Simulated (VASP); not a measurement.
# MoSeS in VASP: single point with HSE06

Aim: the single point of MoSeS with HSE06.

Program: VASP 6.6.1. These are calculated values, not measurements. Logs are shortened: lines on timing, memory, paths and dates and some standing lists are left out, and cuts for length are marked.

## Step 1: The cell of the first run

The cell holds a sheet with vacuum, 3 atoms: a = 3.237 Å, b = 3.237 Å, c = 19.213 Å, α = 90.00°, β = 90.00°, γ = 120.00°.

## Step 2: Single point, HSE06

File POSCAR:

```
MoSeS
1.0
    3.2367213202      0.0000000000      0.0000000000
   -1.6183606601      2.8030828882      0.0000000000
    0.0000000000      0.0000000000     19.2127682231
S Mo Se
1 1 1
Direct
    0.6666666667      0.3333333333      0.4163897626
    0.3333333333      0.6666666667      0.4956604679
    0.6666666667      0.3333333333      0.5836102374
```

File INCAR.step1:

```
PREC     = Accurate       # precision mode
ENCUT    = 400            # plane-wave cutoff, eV
EDIFF    = 1E-5           # SCF threshold, eV
ISMEAR   = 0              # smearing method
SIGMA    = 0.03           # smearing width, eV
LREAL    = F              # projectors in reciprocal space
LASPH    = T              # aspherical terms in the spheres
NELM     = 120            # most SCF steps
ALGO     = Normal         # electronic algorithm
ISIF     = 2              # what is computed and relaxed
LWAVE    = T              # write WAVECAR
LCHARG   = F              # write CHGCAR
LDIPOL   = T            
IDIPOL   = 3            
DIPOL    = 0.5 0.5 0.499
NBANDS   = 20             # bands
GGA      = PE             # functional
GGA_COMPAT= F            
NELMDL   = -8
```

File INCAR.step2:

```
PREC     = Accurate       # precision mode
ENCUT    = 400            # plane-wave cutoff, eV
EDIFF    = 1E-6           # SCF threshold, eV
ISMEAR   = 0              # smearing method
SIGMA    = 0.03           # smearing width, eV
LREAL    = F              # projectors in reciprocal space
LASPH    = T              # aspherical terms in the spheres
NELM     = 120            # most SCF steps
ALGO     = Normal         # electronic algorithm
ISIF     = 2              # what is computed and relaxed
LWAVE    = F              # write WAVECAR
LCHARG   = F              # write CHGCAR
LDIPOL   = T            
IDIPOL   = 3            
DIPOL    = 0.5 0.5 0.499
GGA      = PE             # functional
LHFCALC  = T              # exact exchange
HFSCREEN = 0.2079         # screening, 1/A
PRECFOCK = Normal       
NBANDS   = 20             # bands
ISTART   = 1            
GGA_COMPAT= F
```

File KPOINTS:

```
Automatic mesh
0
Gamma
  6 6 1
```

Potentials or basis: VASP PAW PBE potentials, release 64 (S, Mo_sv, Se).

Command:

```console
> cat potpaw_PBE.64/S/POTCAR potpaw_PBE.64/Mo_sv/POTCAR potpaw_PBE.64/Se/POTCAR > POTCAR
> cp INCAR.step1 INCAR
> mpirun -np 1 vasp_std > vasp.out
> cp INCAR.step2 INCAR
> mpirun -np 1 vasp_std > vasp.out
```

OUTCAR:

```text
PREC = Accurate
   ENCUT = 400
   EDIFF = 1E-6
   ISMEAR = 0
   LREAL = F
   LASPH = T
   NELM = 120
   ISIF = 2
   GGA = PE
   LHFCALC = T
   HFSCREEN = 0.2079
   PRECFOCK = Normal
   ISTART = 1

 ion  position               nearest neighbor table
   1  0.667  0.333  0.416-   2 2.41   2 2.41   2 2.41
   2  0.333  0.667  0.496-   1 2.41   1 2.41   1 2.41   3 2.52   3 2.52   3 2.52
   3  0.667  0.333  0.584-   2 2.52   2 2.52   2 2.52

  LATTYP: Found a hexagonal cell.
 ALAT       =     3.2367213202
 C/A-ratio  =     5.9358734727

  Lattice vectors:

 A1 = (   3.2367213202,   0.0000000000,   0.0000000000)
 A2 = (  -1.6183606601,   2.8030828882,   0.0000000000)
 A3 = (   0.0000000000,   0.0000000000,  19.2127682231)

Analysis of symmetry for initial positions (statically):
=====================================================================
 Subroutine PRICEL returns:
 Original cell was already a primitive cell.

 Routine SETGRP: Setting up the symmetry group for a
 hexagonal supercell.

 Subroutine GETGRP returns: Found  6 space group operations
 (whereof  6 operations were pure point group operations)
 out of a pool of 24 trial point group operations.

The static configuration has the point symmetry C_3v.

Analysis of symmetry for dynamics (positions and initial velocities):
=====================================================================
 Subroutine PRICEL returns:
 Original cell was already a primitive cell.

 Routine SETGRP: Setting up the symmetry group for a
 hexagonal supercell.

 Subroutine GETGRP returns: Found  6 space group operations
 (whereof  6 operations were pure point group operations)
 out of a pool of 24 trial point group operations.

The dynamic configuration has the point symmetry C_3v.

 Subroutine INISYM returns: Found  6 space group operations
 (whereof  6 operations are pure point group operations),
 and found     1 'primitive' translations

----------------------------------------------------------------------------------------

                                     Primitive cell

  volume of cell :     174.3136

  direct lattice vectors                    reciprocal lattice vectors
     3.236721320  0.000000000  0.000000000     0.308954618  0.178375032  0.000000000
    -1.618360660  2.803082888  0.000000000     0.000000000  0.356750064  0.000000000
[... 81 lines left out ...]
   NUPDOWN=      -1.0000    fix difference up-down
   EMIN   =  10.00;   EMAX   =-10.00  energy-range for DOS
   EFERMI =   0.00;   METHOD = LEGACY
   ISMEAR =     0;   SIGMA  =   0.03  broadening in eV -4-tet -1-fermi 0-gaus
   EFERMI_NEDOS =   21; number of points for ismear=-14 and -15
   IALGO  =     38    algorithm
   IMIX   =      1    mixing-type and parameters
     AMIX     =   0.40;   BMIX     =  1.00
     AMIX_MAG =   1.60;   BMIX_MAG =  1.00
  volume/ion in A,a.u.               =      58.10       392.11
  Fermi-wavevector in a.u.,A,eV,Ry     =   0.868205  1.640669 10.255795  0.753780
  Thomas-Fermi vector in A             =   1.986850
   LORBIT       =      0    0 simple, 1 ext, 2 COOP (PROOUT), +10 PAW based schemes
   GGA     = PE    functional components
   LHFCALC =     T    Hartree Fock is set to
   PRECFOCK=normal    Normal, Fast or Accurate (Low or Medium for compatibility)
   ENCUT4O =  -1.0   cutoff for four orbital integrals eV
   NKREDX  =     1    reduce k-point grid by
   NKREDY  =     1    reduce k-point grid by
   NKREDZ  =     1    reduce k-point grid by
   AEXX    =    0.2500 exact exchange contribution
   HFSCREEN=    0.2079 screening length (either q_TF or 0.3 A-1)
   HFSCREENC=   0.2079 screening length for correlation (either q_TF or 0.3 A-1)
   ENCUTFOCK=  -1.0 apply spherical cutoff to Coloumb kernel
   IVDW    =     0    specifies the selected vdW correction
   LEPSILON=     F    determine dielectric tensor
   LRPA    =     F    only Hartree local field effects (RPA)
 non-spin polarized calculation
 Gauss-broadening in eV      SIGMA  =   0.03
  energy-cutoff  :      400.00
  volume of cell :      174.31
 maximum number of plane-waves:      3189
 NGX is ok and might be reduce to    24
  NGX = 16; NGY = 16; NGZ = 96

 number of electron      26.0000005 magnetization

 dipolmoment           0.000000      0.000000     -0.036410 electrons x Angstroem

 Free energy of the ion-electron system (eV)
  ---------------------------------------------------
  ext. energy  EPLUGINS =         0.00000000
  ---------------------------------------------------
  free energy    TOTEN  =       -25.06489254 eV

  energy without entropy =      -25.06489254  energy(sigma->0) =      -25.06489254

 E-fermi :  -1.8060     XC(G=0):  -3.3350

 val. band max:       -2.1071701645   @ k =   0.3333   0.3333   0.0000
 cond. band min:      -0.0591403648   @ k =   0.3333   0.3333   0.0000
 fundamental gap:      2.0480297998
 Fermi energy:        -1.8059692339

 k-point     1 :       0.0000    0.0000    0.0000
  band No.  band energies     occupation
      1     -66.9522      2.00000
      2     -39.6902      2.00000
      3     -39.4593      2.00000
      4     -39.4593      2.00000
      5     -17.8897      2.00000
      6     -16.4714      2.00000
[... 150 lines left out ...]
     19       5.9718      0.00000
     20       8.1371      0.00000

------------------------ aborting loop because EDIFF is reached ----------------------------------------

 vacuum level on the upper side and lower side of the slab       (xc-potential included)        -0.352         0.351

  FORCE on cell =-STRESS in cart. coord.  units (eV):
  Direction    XX          YY          ZZ          XY          YZ          ZX
  --------------------------------------------------------------------------------------
  -------------------------------------------------------------------------------------
  Total       -1.0530639     -1.0530639     -1.0464587      0.0000000      0.0000000      0.0000000
  in kB       -9.6790810     -9.6790810     -9.6183704      0.0000000      0.0000000      0.0000000
  external PRESSURE =      -9.6588442 kB  Pullay stress =       0.0000000 kB

 VOLUME and BASIS-vectors are now :
 -----------------------------------------------------------------------------
  energy-cutoff  :      400.00
  volume of cell :      174.31
      direct lattice vectors                 reciprocal lattice vectors
     3.236721320  0.000000000  0.000000000     0.308954618  0.178375032  0.000000000
    -1.618360660  2.803082888  0.000000000     0.000000000  0.356750064  0.000000000
     0.000000000  0.000000000 19.212768223     0.000000000  0.000000000  0.052048720

 POSITION                                       TOTAL-FORCE (eV/Angst)
 -----------------------------------------------------------------------------------
      1.61836      0.93436      8.00000        -0.000000      0.000000      0.303284
     -0.00000      1.86872      9.52301        -0.000000      0.000000     -0.032570
      1.61836      0.93436     11.21277         0.000000     -0.000000     -0.270714
 -----------------------------------------------------------------------------------
    total drift:                                0.000000      0.000000      0.000491

  FREE ENERGIE OF THE ION-ELECTRON SYSTEM (eV)
  ---------------------------------------------------
  free  energy   TOTEN  =       -25.0648925381 eV

  energy  without entropy=      -25.0648925381  energy(sigma->0) =      -25.06489254

 vacuum level on the upper side and lower side of the slab         3.569         4.297
```

OUTCAR.step1:

```text
PREC = Accurate
   ENCUT = 400
   EDIFF = 1E-5
   ISMEAR = 0
   LREAL = F
   LASPH = T
   NELM = 120
   ISIF = 2
[... 371 lines left out ...]
     -0.00000      1.86872      9.52301        -0.000000      0.000000     -0.162173
      1.61836      0.93436     11.21277         0.000000      0.000000      0.355241
 -----------------------------------------------------------------------------------
    total drift:                                0.000000      0.000000      0.005035

  FREE ENERGIE OF THE ION-ELECTRON SYSTEM (eV)
  ---------------------------------------------------
  free  energy   TOTEN  =       -20.8823005361 eV

  energy  without entropy=      -20.8823005361  energy(sigma->0) =      -20.88230054

 vacuum level on the upper side and lower side of the slab         3.611         4.315
```

It took 24 min on 1 thread of Oxide Virtual Turin-like, shared host; peak memory 0.35 GiB.

What came out:

- Free energy: -25.0649 eV
- Largest force: 0.303 eV/Å
- Band gap on the k mesh: 2.05 eV

Forces on the atoms (eV/Å):
```
S    0.000  0.000  0.303
Mo   0.000  0.000 -0.033
Se   0.000  0.000 -0.271
```

Levels at points of the mesh, in eV from the valence-band top:
| k point | band 11 | band 12 | band 13 | band 14 | band 15 | band 16 |
| --- | --- | --- | --- | --- | --- | --- |
| (0.00, 0.00, 0.00) | -1.39 | -1.39 | -0.06 | 3.55 | 3.55 | 3.90 |
| (0.50, 0.00, 0.00) | -2.20 | -0.95 | -0.79 | 2.72 | 3.21 | 4.56 |

Caveat: the PAW data sets were made with another functional, which shifts forces and pressure a little.
